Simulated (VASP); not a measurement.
VASP runs on CuGaSe2 (space group I-42d) share one base input (PBE GGA, plane waves, VASP's PBE PAW potentials (set 64)) and change the settings named in each case.

File POSCAR:
```
CuGaSe2
1
   -2.7721820000     2.7721820000     5.4455330000
    2.7721820000    -2.7721820000     5.4455330000
    2.7721820000     2.7721820000    -5.4455330000
Ga Cu Se
2 2 4
Direct
  0.5000000000   0.5000000000   0.0000000000
  0.2500000000   0.7500000000   0.5000000000
  0.0000000000   0.0000000000   0.0000000000
  0.7500000000   0.2500000000   0.5000000000
  0.8750000000   0.8750000000   0.5000000000
  0.1250000000   0.6250000000   0.0000000000
  0.3750000000   0.3750000000   0.5000000000
  0.6250000000   0.1250000000   0.0000000000
```

### INCAR
```
ALGO = Normal
EDIFF = 1E-6
ENCUT = 300
GGA = PE
ISIF = 2
ISMEAR = -1
LASPH = .TRUE.
LCHARG = .FALSE.
LMAXMIX = 4
LREAL = .FALSE.
LWAVE = .FALSE.
NELM = 100
PREC = Accurate
SIGMA = 0.05
SYSTEM = CuGaSe2
```

### KPOINTS
```
Automatic mesh
0
Gamma
4 4 4
0 0 0
```

POTCAR, in this order: Ga_d Cu Se (PBE.64 set). Program: vasp_std.

```csv
change,E(σ→0) (eV/atom),pressure (GPa),largest force (eV/Å),−TS (eV)
base run,-3.8548,5.72,0.416,-0.0003
EDIFF = 1E-03,-3.8548,6.28,0.426,-0.0003
"GGA_COMPAT = .FALSE., LNONCOLLINEAR = .TRUE., MAGMOM = 0.0 0.0 0.0 0.0 0.0 0.0 1.0 0.0 0.0 1.0 0.0 0.0 0.0 0.0 0.0 0.0 0.0 0.0 0.0 0.0 0.0 0.0 0.0 0.0, program vasp_ncl",-3.8547,5.71,0.416,-0.0003
ISYM = 0,-3.8548,5.72,0.416,-0.0003
"ISMEAR = 0, SIGMA = 0.01",-3.8548,5.73,0.416,0.0000
SIGMA = 0.025,-3.8548,5.72,0.416,0.0000
KPOINTS 13×13×13 Γ-centred mesh,-3.8559,5.75,0.424,0.0000
ENCUT = 180,-2.3375,-117.44,0.277,0.0000
KPOINTS 3×3×3 Γ-centred mesh,-3.8508,5.72,0.401,-0.0006
```

At EDIFF = 1E-03 the energy already agrees with the base run, but the pressure and the largest force still carry an error from stopping the self-consistency early.

Energies of different potentials or functionals have different zeros.

Left out are runs that ran out of time, are held back, or changed the cell or the kind of run, fixed moments of cells without a moment, rows past the twelfth, gaps on odd meshes, pressures of charged cells and columns that move by less than the noise.

The structure is a typed CuGaSe2 crystal. The cell was not relaxed at this level, forces remain on its atoms, its lattice was scaled by up to 2.5 %.
